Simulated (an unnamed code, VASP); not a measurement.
# Cross-check of Y2C between VASP and the unnamed code

Wanted: the spread between two codes on one cell, functional and k mesh. The structure shown is the start of the unnamed-code relaxation below; VASP solves that cell, so the two are compared at the walk's first step.

Method: plane waves, with VASP 6.6.1 beside it; LDA, in the unnamed code.

## Step 1: The structure

The cell holds 3 atoms: 1 C and 2 Y. Its edges and angles: a = 3.463 Å, b = 3.463 Å, c = 28.600 Å, α = 90.0°, β = 90.0°, γ = 120.0°. Vacuum lies along c.

## Step 2: unnamed code: relaxation, LDA

The unnamed code runs on its default PAW (the set named soft_2) files.

The two programs are compared at the cell with which this relaxation starts, whose forces are those of its first step.

Input file input.yaml:

```yaml
crystal:
  lattice:
    - [3.4643617482, 0.0, 0.0]
    - [-1.7321808741, 3.0002252818, 0.0]
    - [0.0, 0.0, 28.6]
  atoms:
    - { symbol: C, position: [0.0, 0.0, 0.3496503497] }
    - { symbol: "Y", position: [0.3333333333, 0.6666666667, 0.3963325469] }
    - { symbol: "Y", position: [0.6666666667, 0.3333333333, 0.3029681525] }
  periodic: [true, true, false]
kpoints:
  mp_grid: { grid: [12, 12, 1] }
hamiltonian:
  xc: lda
scf:
  occupations: { method: methfessel_paxton, width: 0.15 }
output:
  forces: true
  stress: true
  eigenvalues: true
  write_density: true
  write_potential: true
  elf: true
  volumetric_format: npy
relax:
  adjacent_minimum: "off"
  f_tol: 0.001
  max_steps: 60
  cell: { stress_2d_tol: 0.002 }
```

The run is started by

```console
> dft run input.yaml --threads 2 --pin off --max-ram 5120MiB --backend cpu --events-out ev --progress --plain --runs-dir out
```

Numbers of over 12 decimals in the logs are rounded to 6 here.

The program printed:

```text
Engine: dft, aarch64-unknown-linux-gnu
Pseudopotentials: kind: paw
Pseudopotential: C, paw, valence charge 4, recommended cutoff 420 eV (normal), C.paw
Pseudopotential: Y, paw, valence charge 11, recommended cutoff 420 eV (normal), Y.paw
Functional definition: SPW92
  exchange = slater_x
  correlation = pw_c
Crystal: 3 atoms, lattice volume = 297.265 Å³
Basis set: ecut = 420 eV, 5777 PW (Γ)
Bands: 17, of which v1, the nominal top of the filled ones, is band 13 counted from 1 (12 counted from 0)
Symmetry: 12 space group operations
Space group: P-3m1 (ITA 164), of the structure as read, at distance tolerance 6.7e-5 Å
k-points: 19 of 144
Non-local potential: C, projectors of the file, l = 0: 2, l = 1: 2, l = 2: 1
Non-local potential: Y, projectors of the file, l = 0: 3, l = 1: 2, l = 2: 2, l = 3: 1
PAW form: soft (Blöchl's): semilocal exchange-correlation on the pseudo side does not see the compensation charge
PAW frozen core: C, regenerated for the run's functional, and the local potential with it (the file was generated under x = pbe(κ = 0.804, μ = 0.219515), c = pbe(β = 0.066725))
PAW frozen core: Y, regenerated for the run's functional, and the local potential with it (the file was generated under x = pbe(κ = 0.804, μ = 0.219515), c = pbe(β = 0.066725))
PAW one-centre angular grid: C, 110 points (default); XC on 64 Gauss nodes
PAW one-centre angular grid: Y, 590 points (default); XC on 64 Gauss nodes
Initial density: superposition of atomic densities (neutral atoms: chi_scale 0, normalization atom), corrected by the library's trained network
Initial wavefunctions: pseudopotential atomic-orbital guess
Functional: x = slater, c = lda
SCF iter   1: F=—  HF=-7733.987948 eV  |F-HF|=—  |Δ(HF+E_count)|=         —  Δρ=4.46e-3  dr2=1.07e-1  ethr=1.77e-3  ⟨swp⟩=9.3  Hψ=2387  notcnv=0
preconditioner: auto → LDOS  [metal: Δε(μ)=0.032 eV  Ē_g=4.555 eV  σ=0.150 eV  W_gap=0.18  n_scr=16 (ndim 8)  ℏωp=6.8 eV  f_vac=0.706  D(μ)=3.26/eV (n_scr^D=12)  β→1.0]
SCF iter   2: F=—  HF=-7733.979311 eV  |F-HF|=—  |Δ(HF+E_count)|=   8.64e-3  S|Δr|=    0.00e0  Δρ=2.98e-3  dr2=3.65e-2  ethr=4.12e-4  ⟨swp⟩=3.1  Hψ=695  notcnv=0
SCF iter   3: F=—  HF=-7733.972673 eV  |F-HF|=—  |Δ(HF+E_count)|=   6.64e-3  S|Δr|=    0.00e0  Δρ=4.27e-4  dr2=7.81e-4  ethr=1.40e-4  ⟨swp⟩=2.4  Hψ=435  notcnv=0
SCF iter   4: F=—  HF=-7733.972955 eV  |F-HF|=—  |Δ(HF+E_count)|=   2.82e-4  S|Δr|=    0.00e0  Δρ=2.14e-4  dr2=2.40e-4  ethr=3.00e-6  ⟨swp⟩=3.2  Hψ=674  notcnv=0
SCF iter   5: F=—  HF=-7733.972925 eV  |F-HF|=—  |Δ(HF+E_count)|=   3.00e-5  S|Δr|=    0.00e0  Δρ=5.09e-5  dr2=1.92e-5  ethr=9.24e-7  ⟨swp⟩=2.5  Hψ=623  notcnv=0
SCF iter   6: F=—  HF=-7733.973047 eV  |F-HF|=—  |Δ(HF+E_count)|=   1.22e-4  S|Δr|=    0.00e0  Δρ=2.49e-5  dr2=3.79e-6  ethr=7.37e-8  ⟨swp⟩=3.0  Hψ=617  notcnv=0
SCF iter   7: F=—  HF=-7733.973046 eV  |F-HF|=—  |Δ(HF+E_count)|=   4.70e-7  S|Δr|=    0.00e0  Δρ=6.05e-6  dr2=2.52e-7  ethr=1.46e-8  ⟨swp⟩=3.2  Hψ=684  notcnv=0
SCF iter   8: F=-7733.973046 eV  HF=-7733.973046 eV  |F-HF|=4.18e-8  |Δ(HF+E_count)|=   1.16e-7  S|Δr|=    0.00e0  Δρ=2.80e-6  dr2=6.00e-8  ethr=3.85e-10  ⟨swp⟩=18.1  Hψ=3501  notcnv=0
SCF 1 converged in 8 iterations: F = -7733.973046 eV  dr2 = 6.00e-8
  greatest PAW one-centre occupation: 0.993 electrons in one spin orbital (limit 2), on the Y atom at site 2 (counted from 0), in its partial waves of l = 0
relax step   1: F+E_penalty+E_count = -7733.97304620 eV  Δ(F+E_penalty+E_count) = +0.000e0 eV  max|allowed force component| = 5.818e-3 eV/Å  Δτ_max = 0.0000 Å  P = -0.023 N/m  Ω = 297.265 Å³  fix = [c, alpha, beta]  reactions: c +0.000 N/m  (8 SCF iters, dr2 threshold 1.00e-7 eV, accepted)
[...]
relax step   4: F+E_penalty+E_count = -7733.97307605 eV  Δ(F+E_penalty+E_count) = -7.329e-6 eV  max|allowed force component| = 5.423e-5 eV/Å  Δτ_max = 0.0000 Å  P = -0.000 N/m  Ω = 297.096 Å³  energy of the carried Pulay correction = +2.178e-5 eV  fix = [c, alpha, beta]  reactions: c -0.000 N/m  (5 SCF iters, dr2 threshold 2.31e-10 eV, accepted)
[...]
relax step   5: F+E_penalty+E_count = -7733.97304852 eV  Δ(F+E_penalty+E_count) = +2.753e-5 eV  max|allowed force component| = 4.933e-5 eV/Å  Δτ_max = 0.0000 Å  P = -0.000 N/m  Ω = 297.096 Å³  fix = [c, alpha, beta]  reactions: c -0.000 N/m  stress off target by 4.98e-4 N/m on what of the cell is left free  SCF on the basis re-selected at this cell (its energy is not comparable with the rows above)  (7 SCF iters)
basis re-selected at this cell: Δ(F+E_penalty+E_count) = +2.753e-5 eV, ΔP = -0.000 N/m vs the last step (what re-selecting the basis moved, of the pressure what is left beyond the Pulay correction that the steps carried, after the strain that the cell walked since its last selection, with what the two solves' SCF thresholds leave and, on support functions, any second-order correction that the steps lacked; it is no m [...]
WARN: The output density's exchange-correlation potential varies sharply where the density is thin. Do not read a vacuum level from v_tot or v_xc, or from such a field of the output density. On a cell that repeats whose density bears no net charge and no dipole along the vacuum's axis use v_es (v_loc + v_h of the components); under efield.dipole_correction with no amplitude use v_es + v_field, which holds any externa [...]
SCF converged after 7 iterations
Stability not checked: this state was not tested for a lower state beside it, because cold or Methfessel-Paxton smearing, or corrected tetrahedra, fill the levels in a way that the test cannot read (fill_not_monotonic; see scf.lower_state_search)
Free energy (F): -7733.973049 eV
Harris-Foulkes:  -7733.973049 eV  (|F-HF|=5.46e-12)
Internal energy: -7733.970485 eV  (E = F + TS)
E sigma→0 (E₀):  -7733.972408 eV
Entropy (-TS):   -0.002563 eV (-0.854 meV/atom)
Fermi energy:    -4.000567 eV
--- Per-component energies (eV) ---
  E_band       = -567.262043
  E_kinetic    = 703.379894
  E_local      = -34225.041901  (includes V_loc(G=0)·N_el)
  E_nonlocal   = 136.608864
  E_hartree    = 16698.041023
  E_xc         = -392.362871
  E_vxc        = -458.047613  (∫ρ·V_xc dr)
  E_paw        = -5540.100138  (= ΣΔE_a)
  E_vpaw       = -120.243342  (= ΣTr[D̂ρ^β])
  E_aug_tail   = 0.000009  (compensation charges beyond the density's cutoff)
  E_ewald      = 14884.782632
  E_core_change = 0.722004  (= ΣΔE_core)
  E_smearing   = -0.002563  (= −TS)
  E_closure    = 0.000000  (closes the sum)
  Σ components = -7733.973049   (vs F -7733.973049, Δ=0.00e0)
--- Forces (eV/Å), atoms counted from 1 ---
  atom   1  C      0.00000000    -0.00000000     0.00000000
  atom   2  Y     -0.00000000     0.00000000     0.00004933
  atom   3  Y     -0.00000000    -0.00000000    -0.00004933
  max |Σ_I F_I| component: 1.39e-17 eV/Å
--- 2D stress c σ (N/m, compression-positive) ---
       -0.000498       0.000000      -0.000000
       -0.000000      -0.000498       0.000000
       -0.000000       0.000000      -0.000000
  P = ½ c Tr σ = -0.0005 N/m
--- Band table (eV; the first three rows and the last of 19) ---
  k-point 0: bands = [... 9 lower, -8.0882, -5.5492, -5.5492, -5.0227, -4.2964, -2.7585, -1.8803, -1.8803]
  k-point 1: bands = [... 9 lower, -7.9232, -5.9198, -5.5144, -4.7044, -4.2739, -2.6779, -2.2586, -1.7413]
  k-point 2: bands = [... 9 lower, -7.4910, -6.3789, -5.4393, -4.4111, -4.1441, -3.0287, -2.3771, -1.3634]
  k-point 18: bands = [... 9 lower, -6.4039, -6.4039, -5.6540, -3.3028, -3.3028, -3.2989, -2.2451, -0.4627]
--- Relaxed structure (4 steps of the walk, 3 accepted, 1 SCFs on fresh bases) ---
  F+E_penalty+E_count = -7733.97304852 eV   max|allowed force component| = 4.933e-5 eV/Å   (the final SCF, on the basis selected at the relaxed cell)
  cell:  # Å, volume = 297.0958 Å³
    - [3.463378, 0.0, 0]
    - [-1.731689, 2.999373, 0]
    - [0, 0, 28.6]
  atoms:
    - { symbol: C, position: [0, 0, 0.349650] }
    - { symbol: Y, position: [0.333333, 0.666667, 0.396355] }
    - { symbol: Y, position: [0.666667, 0.333333, 0.302945] }
```

The job ended after 19 s (2 threads of Arm Neoverse V1, shared host; peak memory 0.49 GiB).

Reading the cycles: dr2 is the Hartree energy of the density residual (eV), the measure of convergence; HF is the Harris–Foulkes estimate of the energy, which meets the free energy F at convergence.

## Step 3: VASP: single point, LDA, start cell

The same cell, functional (in two slightly different forms), mesh and smearing now go to VASP, with its own data sets.

Lines of VASP's logs that name or quote its potential files are left out.

Input file INCAR:

```
PREC = Accurate ; ENCUT = 520
EDIFF = 1E-7 ; ISMEAR = 1
SIGMA = 0.15 ; LREAL = False
LASPH = True ; NELM = 60
ALGO = Normal ; ISIF = 2
LWAVE = False ; LCHARG = False
LDIPOL = True ; IDIPOL = 3
DIPOL = 0.5 0.5 0.350 ; NBANDS = 20
```

Input file POSCAR:

```
Y2C
1.0
    3.4633781697      0.0000000000      0.0000000000
   -1.7316890848      2.9993734778      0.0000000000
    0.0000000000      0.0000000000     28.6000000000
C Y
1 2
Direct
    0.0000000000      0.0000000000      0.3496503497
    0.3333333333      0.6666666667      0.3963553726
    0.6666666667      0.3333333333      0.3029453268
```

Input file KPOINTS:

```
regular mesh
0
Gamma
  12 12 1
```

Potentials, in the order of the species: C and Y_sv (LDA family, release 64).

The run is started by

```console
> mpirun -np 1 vasp_std > vasp.out
```

The program printed:

```text
[banner, memory and clock lines left out]
POSCAR found type information on POSCAR C Y
 POSCAR found :  2 types and       3 ions
 LDA part: xc-table for (Slater(with rela. corr.)+CA(PZ))
 , standard interpolation
 POSCAR, INCAR and KPOINTS ok, starting setup
 FFT: planning ... GRIDC
 FFT: planning ... GRID_SOFT
 FFT: planning ... GRID
 WAVECAR not read
 entering main loop
N       E                     dE             d eps       ncg     rms          rms(c)
DAV:   1     0.129123814394E+03    0.12912E+03   -0.12225E+04   992   0.100E+03
DAV:   2    -0.139571356221E+02   -0.14308E+03   -0.13993E+03  1056   0.235E+02
DAV:   3    -0.311888121216E+02   -0.17232E+02   -0.17084E+02  1228   0.554E+01
DAV:   4    -0.323461884569E+02   -0.11574E+01   -0.11525E+01  1164   0.152E+01
DAV:   5    -0.323735030530E+02   -0.27315E-01   -0.27300E-01  1168   0.220E+00    0.470E+01
DAV:   6    -0.242488529645E+02    0.81247E+01   -0.54472E+01   904   0.287E+01    0.330E+01
DAV:   7    -0.239739486246E+02    0.27490E+00   -0.46576E+00   924   0.884E+00    0.102E+01
DAV:   8    -0.238964500101E+02    0.77499E-01   -0.10694E+00  1032   0.357E+00    0.189E+00
DAV:   9    -0.238887239638E+02    0.77260E-02   -0.20055E-01   904   0.188E+00    0.928E-01
DAV:  10    -0.238860278614E+02    0.26961E-02   -0.21193E-02  1008   0.699E-01    0.276E-01
DAV:  11    -0.238861939542E+02   -0.16609E-03   -0.51943E-03  1008   0.476E-01    0.118E-01
DAV:  12    -0.238862972991E+02   -0.10334E-03   -0.13812E-03   956   0.189E-01    0.399E-02
DAV:  13    -0.238866639479E+02   -0.36665E-03   -0.16388E-04   856   0.800E-02    0.305E-02
DAV:  14    -0.238869801674E+02   -0.31622E-03   -0.58016E-05   856   0.266E-02    0.254E-02
[...]
DAV:  18    -0.238875600483E+02   -0.47701E-04   -0.40988E-06   680   0.439E-03    0.199E-03
DAV:  19    -0.238875807926E+02   -0.20744E-04   -0.23724E-06   784   0.308E-03    0.174E-03
DAV:  20    -0.238875954061E+02   -0.14614E-04   -0.11727E-06   712   0.199E-03    0.120E-03
DAV:  21    -0.238875997941E+02   -0.43880E-05   -0.12704E-07   824   0.806E-04    0.601E-04
DAV:  22    -0.238876039876E+02   -0.41934E-05   -0.12517E-07   688   0.619E-04    0.275E-04
DAV:  23    -0.238876046001E+02   -0.61258E-06   -0.12187E-08   688   0.250E-04    0.831E-05
DAV:  24    -0.238876047501E+02   -0.14996E-06   -0.93983E-10   556   0.131E-04    0.531E-05
DAV:  25    -0.238876048190E+02   -0.68933E-07   -0.75695E-10   560   0.102E-04
   1 F= -.23887605E+02 E0= -.23886817E+02  d E =-.236440E-02
```

OUTCAR, selected parts (step 3):

```text
 ion  position               nearest neighbor table
   1  0.000  0.000  0.350-   2 2.40   3 2.40   2 2.40   3 2.40   3 2.40   2 2.40
   2  0.333  0.667  0.396-   1 2.40   1 2.40   1 2.40   3 3.34   3 3.34   3 3.34
   3  0.667  0.333  0.303-   1 2.40   1 2.40   1 2.40   2 3.34   2 3.34   2 3.34

----------------------------------------------------------------------------------------

  volume of cell :     297.0958

  direct lattice vectors                    reciprocal lattice vectors
     3.463378170  0.000000000  0.000000000     0.288735434  0.166701481  0.000000000
    -1.731689085  2.999373478  0.000000000     0.000000000  0.333402961  0.000000000
     0.000000000  0.000000000 28.600000000     0.000000000  0.000000000  0.034965035

 Following reciprocal coordinates:
            Coordinates               Weight
  0.000000  0.000000  0.000000      1.000000
  0.083333 -0.000000  0.000000      6.000000
  0.166667  0.000000  0.000000      6.000000
  0.250000  0.000000  0.000000      6.000000
  0.333333  0.000000  0.000000      6.000000
  0.416667 -0.000000  0.000000      6.000000
  0.500000  0.000000  0.000000      3.000000
  0.083333  0.083333  0.000000      6.000000
  0.166667  0.083333  0.000000     12.000000
  0.250000  0.083333  0.000000     12.000000
  0.333333  0.083333  0.000000     12.000000
  0.416667  0.083333  0.000000     12.000000
  0.166667  0.166667  0.000000      6.000000
  0.250000  0.166667  0.000000     12.000000
  0.333333  0.166667  0.000000     12.000000
  0.416667  0.166667  0.000000      6.000000
  0.250000  0.250000  0.000000      6.000000
  0.333333  0.250000  0.000000     12.000000
  0.333333  0.333333  0.000000      2.000000
   k-points           NKPTS =     19   k-points in BZ     NKDIM =     19   number of bands    NBANDS=     20
   number of dos      NEDOS =    301   number of ions     NIONS =      3
[...]
band No.  band energies     occupation
      1     -44.0059      2.00000
      2     -43.9502      2.00000
      3     -24.5955      2.00000
      4     -24.4101      2.00000
      5     -24.2180      2.00000
      6     -24.0695      2.00000
      7     -24.0030      2.00000
      8     -23.9408      2.00000
      9     -10.9872      2.00000
     10      -5.2943      2.00000
     11      -4.5172      2.00000
     12      -3.7703      2.00000
     13      -2.4631      2.04989
     14      -1.9728     -0.03630
     15      -1.8704     -0.00371
     16      -0.1612     -0.00000
     17       0.1327     -0.00000
     18       1.2325      0.00000
     19       1.8092      0.00000
     20       2.2663      0.00000

 k-point    11 :       0.3333    0.0833    0.0000
  band No.  band energies     occupation
      1     -43.9818      2.00000
      2     -43.9412      2.00000
      3     -24.6543      2.00000
      4     -24.5305      2.00000
      5     -24.2383      2.00000
      6     -24.1310      2.00000
      7     -24.0225      2.00000
      8     -23.9680      2.00000
      9     -10.8929      2.00000
     10      -5.4204      2.00000
     11      -4.1480      2.00000
     12      -3.7937      2.00000
     13      -2.6293      2.00106
     14      -1.7682     -0.00012
     15      -1.6056     -0.00000
     16       0.0753     -0.00000
     17       0.5991     -0.00000
     18       1.3010      0.00000
     19       2.1493      0.00000
     20       2.8429      0.00000

 k-point    12 :       0.4167    0.0833    0.0000
  band No.  band energies     occupation
      1     -43.9661      2.00000
      2     -43.9378      2.00000
      3     -24.7165      2.00000
      4     -24.5903      2.00000
      5     -24.2170      2.00000
      6     -24.1712      2.00000
      7     -24.0373      2.00000
      8     -23.9861      2.00000
      9     -10.8554      2.00000
     10      -5.4861      2.00000
     11      -4.0575      2.00000
     12      -3.7962      2.00000
     13      -2.7318      2.00002
     14      -1.4039     -0.00000
     15      -1.3580     -0.00000
     16       0.3691     -0.00000
     17       0.6857     -0.00000
     18       1.2721      0.00000
     19       2.6325      0.00000
     20       2.8669      0.00000

 k-point    13 :       0.1667    0.1667    0.0000
  band No.  band energies     occupation
      1     -44.0094      2.00000
      2     -43.9517      2.00000
      3     -24.5872      2.00000
      4     -24.3547      2.00000
      5     -24.2403      2.00000
      6     -24.0340      2.00000
      7     -24.0176      2.00000
      8     -23.9576      2.00000
      9     -10.9992      2.00000
     10      -4.9768      2.00000
     11      -4.8479      2.00000
     12      -3.8982      2.00000
     13      -2.2300      1.01016
     14      -2.0779     -0.05189
     15      -1.6891     -0.00000
     16      -0.5461     -0.00000
     17      -0.0094     -0.00000
     18       1.1673      0.00000
     19       1.8557      0.00000
     20       2.1307      0.00000

------------------------ aborting loop because EDIFF is reached ----------------------------------------

 vacuum level on the upper side and lower side of the slab       (xc-potential included)        -0.007        -0.007

  FORCE on cell =-STRESS in cart. coord.  units (eV):
  Direction    XX          YY          ZZ          XY          YZ          ZX
  --------------------------------------------------------------------------------------
  augment    25.14570    25.14570    24.41363     0.00000     0.00000     0.00000
  -------------------------------------------------------------------------------------
  Total       -0.0094603     -0.0094603      0.0188545     -0.0000000      0.0000000      0.0000000
  in kB       -0.0510172     -0.0510172      0.1016785     -0.0000000      0.0000000      0.0000000
  external PRESSURE =      -0.0001187 kB  Pullay stress =       0.0000000 kB

 VOLUME and BASIS-vectors are now :
 -----------------------------------------------------------------------------
  energy-cutoff  :      520.00
  volume of cell :      297.10
      direct lattice vectors                 reciprocal lattice vectors
     3.463378170  0.000000000  0.000000000     0.288735434  0.166701481  0.000000000
    -1.731689085  2.999373478  0.000000000     0.000000000  0.333402961  0.000000000
     0.000000000  0.000000000 28.600000000     0.000000000  0.000000000  0.034965035

 POSITION                                       TOTAL-FORCE (eV/Angst)
 -----------------------------------------------------------------------------------
      0.00000      0.00000     10.00000        -0.000000     -0.000000      0.000000
     -0.00000      1.99958     11.33576        -0.000000      0.000000      0.010108
      1.73169      0.99979      8.66424         0.000000     -0.000000     -0.010108
 -----------------------------------------------------------------------------------
    total drift:                                0.000000     -0.000000     -0.000006

  FREE ENERGIE OF THE ION-ELECTRON SYSTEM (eV)
  ---------------------------------------------------
  free  energy   TOTEN  =       -23.8876048190 eV

  energy  without entropy=      -23.8852404193  energy(sigma->0) =      -23.88681669

 vacuum level on the upper side and lower side of the slab         1.765         1.765

[... 6 further parts left out ...]
```

The run ends at a pressure of 0.00 GPa, with forces up to 0.010 eV/Å.

## Step 4: Side by side

Known differences besides the potentials themselves: the two LDA forms differ slightly; the unnamed code cuts the interaction across the vacuum, VASP repeats the sheet with a dipole correction (LDIPOL); the cutoff is 420 eV in the unnamed code and 520 eV in VASP; VASP's log shows a relativistic correction to its local exchange, the unnamed code's none. Total energies have different zeros and are not compared.

The largest component of a force difference here is 4 meV/Å. Where the cell holds vacuum, a pressure given here is an average over it and none of the material.

## Step 5: What the set-up changes

Further runs change the set-up of one program: the unnamed code's method, potentials or start, or VASP's data sets, cutoff or form of LDA. The table gives that difference for each run.

```csv
run,r.m.s. force difference (meV/Å)
as above,2.0
"VASP with GGA = CA, the Perdew-Zunger form of LDA",4.5
```

## Step 6: Outcome

| Item | Value |
| --- | --- |
| r.m.s. force difference (single point, LDA, start cell) | 2.0 meV/Å |

**Reading.** The r.m.s. force difference is 2.0 meV/Å (single point, LDA, start cell), within the 12 meV/Å picked in this series as the mark of a large difference. Single point, LDA, start cell, VASP with GGA = CA, the Perdew-Zunger form of LDA: r.m.s. force difference goes from 2.0 to 4.5 meV/Å. How closely two codes agree says nothing of how well the functional describes the real material.

[Lines on the potential files, build, host, timing and source positions are cut from VASP's logs without a mark.]

[Logs are printed without paths, hosts, clocks, repeated set-up lines and the standing remarks that a program may print on its own settings, such as how far it seeks lower states.]

[Hosts, paths, dates, database ids (printed as entryN), source tags and the programs' standing remarks are cut or masked in the printed files.]

[VASP runs that did not converge can be left out without a line of their own.]
